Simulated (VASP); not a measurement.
# Sr4HfTi3O12 (P4/mmm) in VASP: single point with PBEsol

Aim: the single point of Sr4HfTi3O12 with PBEsol.

Program: VASP 6.6.1. These are calculated values, not measurements. Logs are shortened: lines on timing, memory, paths and dates and some standing lists are left out, and cuts for length are marked.

## (1) The cell of the first run

The structure is tetragonal, space group P4/mmm (No. 123). The conventional cell has a = 5.582 Å, b = 5.582 Å, c = 7.895 Å, α = 90.00°, β = 90.00°, γ = 90.00°. Hf (site symmetry 4/mmm) has 6 O at 2.03 to 2.04 Å within 2.7 Å. Within 3.6 Å of Sr (site symmetry 2mm) lie 12 O at 2.75 to 2.83 Å and 6 Ti at 3.39 to 3.45 Å and 2 Hf at 3.45 Å. Within 2.5 Å of Ti (site symmetry 4/mmm) lie 6 O at 1.91 to 1.97 Å. Within 2.5 Å of Ti (site symmetry 4/mmm) lie 6 O at 1.92 to 2.00 Å. Ti (site symmetry 4/mmm) has 6 O at 1.95 to 1.97 Å within 2.6 Å. O (site symmetry 4mm) has 1 Ti at 1.91 Å and 1 Hf at 2.04 Å within 2.5 Å. O (site symmetry m2m) has 1 Ti at 1.92 Å and 1 Hf at 2.03 Å within 2.5 Å. Within 2.6 Å of O (site symmetry m2m) lie 2 Ti at 1.97 Å.

## (2) Single point, PBEsol

File INCAR:

```
SYSTEM = Sr4HfTi3O12
ALGO     = Normal         ! electronic algorithm
EDIFF    = 1E-6           ! SCF threshold, eV
ENCUT    = 520            ! plane-wave cutoff, eV
GGA      = PS             ! functional
ISIF     = 2              ! what is computed and relaxed
ISMEAR   = -1             ! smearing method
LASPH    = .TRUE.         ! aspherical terms in the spheres
LCHARG   = .FALSE.        ! write CHGCAR
LREAL    = Auto         
LWAVE    = .FALSE.        ! write WAVECAR
NBANDS   = 95             ! bands
NELM     = 60             ! most SCF steps
PREC     = Accurate       ! precision mode
SIGMA    = 0.02           ! smearing width, eV
```

File KPOINTS:

```
k-points
0
G
  5 5 4
  0 0 0
```

File POSCAR:

```
Sr4HfTi3O12
1.0
    3.9469886133      3.9469886133      0.0000000000
   -3.9469886133      3.9469886133      0.0000000000
    0.0000000000      0.0000000000      7.8946706650
Hf Sr Ti O
1 4 3 12
Direct
    0.5000000000      0.0000000000      0.2500000000
    0.0000000000      0.0000000000     -0.0068679577
    0.0000000000      0.0000000000      0.5068679577
    0.5000000000      0.5000000000     -0.0068679577
    0.5000000000      0.5000000000      0.5068679577
    0.5000000000      0.0000000000      0.7500000000
    0.0000000000      0.5000000000      0.2500000000
    0.0000000000      0.5000000000      0.7500000000
    0.5000000000      0.0000000000     -0.0083673083
    0.2427151413      0.7427151413      0.2500000000
    0.2427151413      0.2572848587      0.2500000000
    0.5000000000      0.0000000000      0.5083673083
    0.2499156676      0.7499156676      0.7500000000
    0.2499156676      0.2500843324      0.7500000000
    0.0000000000      0.5000000000     -0.0029387229
    0.7572848587      0.2572848587      0.2500000000
    0.7572848587      0.7427151413      0.2500000000
    0.0000000000      0.5000000000      0.5029387229
    0.7500843324      0.2500843324      0.7500000000
    0.7500843324      0.7499156676      0.7500000000
```

Potentials or basis: VASP PAW PBE potentials, release 64 (Hf_pv, Sr_sv, Ti_sv, O).

Started as:

```sh
> cat potpaw_PBE.64/Hf_pv/POTCAR potpaw_PBE.64/Sr_sv/POTCAR potpaw_PBE.64/Ti_sv/POTCAR potpaw_PBE.64/O/POTCAR > POTCAR
> mpirun -np 1 vasp_std > vasp.out
```

OUTCAR:

```text
SYSTEM = Sr4HfTi3O12
   EDIFF = 1E-6
   ENCUT = 520
   GGA = PS
   ISIF = 2
   ISMEAR = -1
   LASPH = .TRUE.
   LREAL = Auto
   NELM = 60
   PREC = Accurate

 ion  position               nearest neighbor table
   1  0.500  0.000  0.250-  10 2.03  11 2.03  16 2.03  17 2.03   9 2.04  12 2.04   4 3.45   5 3.45
                             2 3.45   3 3.45   4 3.45   5 3.45   2 3.45   3 3.45
   2  0.000  0.000  0.993-  13 2.75  14 2.75  19 2.75  20 2.75   9 2.79   9 2.79  15 2.79  15 2.79
                            11 2.83  10 2.83  16 2.83  17 2.83   8 3.39   6 3.39   6 3.39   8 3.39
   3  0.000  0.000  0.507-  13 2.75  14 2.75  19 2.75  20 2.75  12 2.79  12 2.79  18 2.79  18 2.79
                            10 2.83  16 2.83  17 2.83  11 2.83   8 3.39   6 3.39   6 3.39   8 3.39
   4  0.500  0.500  0.993-  13 2.75  14 2.75  19 2.75  20 2.75   9 2.79   9 2.79  15 2.79  15 2.79
                            11 2.83  10 2.83  16 2.83  17 2.83   6 3.39   6 3.39   8 3.39   8 3.39
   5  0.500  0.500  0.507-  13 2.75  14 2.75  19 2.75  20 2.75  12 2.79  12 2.79  18 2.79  18 2.79
                            10 2.83  16 2.83  17 2.83  11 2.83   6 3.39   6 3.39   8 3.39   8 3.39
   6  0.500  0.000  0.750-   9 1.91  12 1.91  13 1.97  14 1.97  19 1.97  20 1.97   4 3.39   5 3.39
                             2 3.39   3 3.39   4 3.39   5 3.39   2 3.39   3 3.39
   7  0.000  0.500  0.250-  10 1.92  11 1.92  16 1.92  17 1.92  15 2.00  18 2.00   4 3.45   5 3.45
                             2 3.45   3 3.45   2 3.45   3 3.45   4 3.45   5 3.45
   8  0.000  0.500  0.750-  15 1.95  18 1.95  13 1.97  14 1.97  19 1.97  20 1.97   4 3.39   5 3.39
                             2 3.39   3 3.39   2 3.39   3 3.39   4 3.39   5 3.39
   9  0.500  0.000  0.992-   6 1.91   1 2.04   4 2.79   2 2.79   4 2.79   2 2.79
  10  0.243  0.743  0.250-   7 1.92   1 2.03   3 2.83   4 2.83   5 2.83   2 2.83
  11  0.243  0.257  0.250-   7 1.92   1 2.03   3 2.83   4 2.83   5 2.83   2 2.83
  12  0.500  0.000  0.508-   6 1.91   1 2.04   5 2.79   3 2.79   5 2.79   3 2.79
  13  0.250  0.750  0.750-   8 1.97   6 1.97   4 2.75   5 2.75   2 2.75   3 2.75
  14  0.250  0.250  0.750-   8 1.97   6 1.97   4 2.75   5 2.75   2 2.75   3 2.75
  15  0.000  0.500  0.997-   8 1.95   7 2.00   2 2.79   4 2.79   2 2.79   4 2.79
  16  0.757  0.257  0.250-   7 1.92   1 2.03   3 2.83   4 2.83   5 2.83   2 2.83
  17  0.757  0.743  0.250-   7 1.92   1 2.03   3 2.83   4 2.83   5 2.83   2 2.83
  18  0.000  0.500  0.503-   8 1.95   7 2.00   3 2.79   5 2.79   3 2.79   5 2.79
  19  0.750  0.250  0.750-   8 1.97   6 1.97   4 2.75   5 2.75   2 2.75   3 2.75
  20  0.750  0.750  0.750-   8 1.97   6 1.97   4 2.75   5 2.75   2 2.75   3 2.75

  LATTYP: Found a simple tetragonal cell.
 ALAT       =     5.5818848275
 C/A-ratio  =     1.4143377925

  Lattice vectors:

 A1 = (   3.9469886133,   3.9469886133,   0.0000000000)
 A2 = (  -3.9469886133,   3.9469886133,   0.0000000000)
 A3 = (   0.0000000000,   0.0000000000,   7.8946706650)

Analysis of symmetry for initial positions (statically):
=====================================================================
 Subroutine PRICEL returns:
 Original cell was already a primitive cell.

 Routine SETGRP: Setting up the symmetry group for a
 simple tetragonal supercell.

 Subroutine GETGRP returns: Found 16 space group operations
 (whereof  4 operations were pure point group operations)
 out of a pool of 16 trial point group operations.

The static configuration has the point symmetry C_2v.
 The point group associated with its full space group is D_4h.

Analysis of symmetry for dynamics (positions and initial velocities):
=====================================================================
 Subroutine PRICEL returns:
 Original cell was already a primitive cell.

 Routine SETGRP: Setting up the symmetry group for a
 simple tetragonal supercell.

 Subroutine GETGRP returns: Found 16 space group operations
 (whereof  4 operations were pure point group operations)
 out of a pool of 16 trial point group operations.

The dynamic configuration has the point symmetry C_2v.
 The point group associated with its full space group is D_4h.

 Subroutine INISYM returns: Found 16 space group operations
 (whereof  4 operations are pure point group operations),
 and found     1 'primitive' translations

----------------------------------------------------------------------------------------

                                     Primitive cell

  volume of cell :     245.9777

  direct lattice vectors                    reciprocal lattice vectors
[... 57 lines left out ...]
 Grid dimensions read from file:
 generate k-points for:    5    5    4

 Generating k-lattice:

  Cartesian coordinates                     Fractional coordinates (reciprocal lattice)
     0.025335771  0.025335771  0.000000000     0.200000000  0.000000000  0.000000000
    -0.025335771  0.025335771  0.000000000     0.000000000  0.200000000  0.000000000
     0.000000000  0.000000000  0.031666932     0.000000000  0.000000000  0.250000000

  Length of vectors
     0.035830191  0.035830191  0.031666932

  Shift w.r.t. Gamma in fractional coordinates (k-lattice)
     0.000000000  0.000000000  0.000000000

 Subroutine IBZKPT returns following result:
 ===========================================

 Found     18 irreducible k-points:

 Following reciprocal coordinates:
            Coordinates               Weight
  0.000000  0.000000  0.000000      1.000000
  0.200000  0.000000  0.000000      4.000000
  0.400000  0.000000  0.000000      4.000000
  0.200000  0.200000  0.000000      4.000000
  0.400000  0.200000  0.000000      8.000000
  0.400000  0.400000  0.000000      4.000000
[... 10 lines left out ...]
  0.400000  0.200000  0.500000      8.000000
  0.400000  0.400000  0.500000      4.000000
   k-points           NKPTS =     18   k-points in BZ     NKDIM =     18   number of bands    NBANDS=     95
   number of dos      NEDOS =    301   number of ions     NIONS =     20
   total plane-waves  NPLWV = 105840
   dimension x,y,z NGX =    42 NGY =   42 NGZ =   60
   dimension x,y,z NGXF=    84 NGYF=   84 NGZF=  120
   ions per type =               1   4   3  12
   NGX,Y,Z   is equivalent  to a cutoff of  12.51, 12.51, 12.63 a.u.
   NGXF,Y,Z  is equivalent  to a cutoff of  25.02, 25.02, 25.27 a.u.
 SYSTEM =  Sr4HfTi3O12
   PREC   = accura    normal or accurate (medium, high low for compatibility)
   ISTART =      0    job   : 0-new  1-cont  2-samecut
   ICHARG =      2    charge: 1-file 2-atom 10-const
   ISPIN  =      1    spin polarized calculation?
   LNONCOLLINEAR =      F non collinear calculations
   LSORBIT =      F    spin-orbit coupling
   LASPH  =      T    aspherical Exc in radial PAW
   ENCUT  =  520.0 eV  38.22 Ry    6.18 a.u.  10.38 10.38 14.68*2*pi/ulx,y,z
   NELM   =     60;   NELMIN=  2; NELMDL= -5     # of ELM steps
   EDIFF  = 0.1E-05   stopping-criterion for ELM
   LREAL  =      T    real-space projection
   EDIFFG = 0.1E-04   stopping-criterion for IOM
   NSW    =      0    number of steps for IOM
   IBRION =     -1    ionic relax: 0-MD 1-quasi-New 2-CG
   NFREE  =      0    steps in history (QN), initial steepest desc. (CG)
   ISIF   =      2    stress and relaxation
   ISYM   =      2    0-nonsym 1-usesym 2-fastsym
   POTIM  = 0.5000    time-step for ionic-motion
   TEBEG  =    0.0;   TEEND  =   0.0 temperature during run
   PSTRESS=    0.0 pullay stress
   NELECT =     158.0000    total number of electrons
   NUPDOWN=      -1.0000    fix difference up-down
   EMIN   =  10.00;   EMAX   =-10.00  energy-range for DOS
   EFERMI =   0.00;   METHOD = LEGACY
   ISMEAR =    -1;   SIGMA  =   0.02  broadening in eV -4-tet -1-fermi 0-gaus
   EFERMI_NEDOS =   21; number of points for ismear=-14 and -15
   IALGO  =     38    algorithm
   IMIX   =      4    mixing-type and parameters
     AMIX     =   0.40;   BMIX     =  1.00
     AMIX_MAG =   1.60;   BMIX_MAG =  1.00
  volume/ion in A,a.u.               =      12.30        83.00
  Fermi-wavevector in a.u.,A,eV,Ry     =   1.412522  2.669280 27.146601  1.995219
  Thomas-Fermi vector in A             =   2.534262
   LORBIT       =      0    0 simple, 1 ext, 2 COOP (PROOUT), +10 PAW based schemes
   GGA     = PS    functional components
   LHFCALC =     F    Hartree Fock is set to
   AEXX    =    0.0000 exact exchange contribution
   IVDW    =     0    specifies the selected vdW correction
   LEPSILON=     F    determine dielectric tensor
   LRPA    =     F    only Hartree local field effects (RPA)
 non-spin polarized calculation
  energy-cutoff  :      520.00
  volume of cell :      245.98
 maximum number of plane-waves:      6658
 NGX is ok and might be reduce to    42
   NGX = 21   NGY = 21   NGZ = 29

 number of electron     157.9999961 magnetization

 Free energy of the ion-electron system (eV)
  ---------------------------------------------------
  ext. energy  EPLUGINS =         0.00000000
  ---------------------------------------------------
  free energy    TOTEN  =      -171.01159568 eV

  energy without entropy =     -171.01159568  energy(sigma->0) =     -171.01159568

 E-fermi :   4.1729     XC(G=0): -11.4266

 val. band max:        3.6378688184   @ k =   0.0000   0.0000   0.0000
 cond. band min:       5.4915178220   @ k =   0.0000   0.0000   0.0000
 fundamental gap:      1.8536490036
 Fermi energy:         4.1728970907

 k-point     1 :       0.0000    0.0000    0.0000
  band No.  band energies     occupation
      1     -52.5669      2.00000
      2     -52.5574      2.00000
      3     -52.3764      2.00000
      4     -29.1729      2.00000
      5     -29.1547      2.00000
      6     -29.1169      2.00000
[... 1681 lines left out ...]
     90       8.9664      0.00000
     91       9.6198      0.00000
 [bands above 91 left out]

------------------------ aborting loop because EDIFF is reached ----------------------------------------

  FORCE on cell =-STRESS in cart. coord.  units (eV):
  Direction    XX          YY          ZZ          XY          YZ          ZX
  --------------------------------------------------------------------------------------
  -------------------------------------------------------------------------------------
  Total        0.0890041      0.0890041      0.1270621      0.0000000      0.0000000      0.0000000
  in kB        0.5797287      0.5797287      0.8276197      0.0000000      0.0000000      0.0000000
  external PRESSURE =       0.6623591 kB  Pullay stress =       0.0000000 kB

 VOLUME and BASIS-vectors are now :
 -----------------------------------------------------------------------------
  energy-cutoff  :      520.00
  volume of cell :      245.98
      direct lattice vectors                 reciprocal lattice vectors
     3.946988613  3.946988613  0.000000000     0.126678855  0.126678855  0.000000000
    -3.946988613  3.946988613  0.000000000    -0.126678855  0.126678855  0.000000000
     0.000000000  0.000000000  7.894670665     0.000000000  0.000000000  0.126667728

 POSITION                                       TOTAL-FORCE (eV/Angst)
 -----------------------------------------------------------------------------------
      1.97349      1.97349      1.97367         0.000000     -0.000000      0.000000
      0.00000      0.00000      7.84045         0.000000     -0.000000      0.013441
      0.00000      0.00000      4.00156         0.000000     -0.000000     -0.013441
      0.00000      3.94699      7.84045         0.000000     -0.000000      0.013441
      0.00000      3.94699      4.00156         0.000000     -0.000000     -0.013441
      1.97349      1.97349      5.92100         0.000000     -0.000000      0.000000
[... 12 lines left out ...]
      1.97349      3.94765      5.92100         0.000000     -0.003723      0.000000
      0.00067      5.92048      5.92100        -0.003723     -0.000000      0.000000
 -----------------------------------------------------------------------------------
    total drift:                               -0.000000      0.000000      0.000000

  FREE ENERGIE OF THE ION-ELECTRON SYSTEM (eV)
  ---------------------------------------------------
  free  energy   TOTEN  =      -171.0115956826 eV

  energy  without entropy=     -171.0115956826  energy(sigma->0) =     -171.01159568
```

Run time: 13 min. Hardware: 1 thread of Intel Xeon Platinum 8259CL at 2.50GHz (Skylake/Cascade Lake), shared host; peak memory 0.48 GiB.

Results:

```yaml
Free_energy: -171.0116 eV
Pressure: 0.1 GPa
Largest_force: 0.182 eV/Å
Band_gap_on_the_k_mesh: 1.85 eV
```

Forces on the atoms (eV/Å):
```
Hf   0.000  0.000  0.000
Sr   0.000  0.000  0.013
Sr   0.000  0.000 -0.013
Sr   0.000  0.000  0.013
Sr   0.000  0.000 -0.013
Ti   0.000  0.000  0.000
Ti   0.000  0.000  0.000
Ti   0.000  0.000  0.000
O    0.000  0.000  0.182
O    0.000  0.178  0.000
O    0.178  0.000  0.000
O    0.000  0.000 -0.182
O    0.000  0.004  0.000
O    0.004  0.000  0.000
O    0.000  0.000  0.015
O    0.000 -0.178  0.000
O   -0.178  0.000  0.000
O    0.000  0.000 -0.015
O    0.000 -0.004  0.000
O   -0.004  0.000  0.000
```

Caveat: the PAW data sets were made with another functional, which shifts forces and pressure a little; spin-orbit coupling is left out, which moves the levels of the heavy elements. A k mesh can miss the band edges.
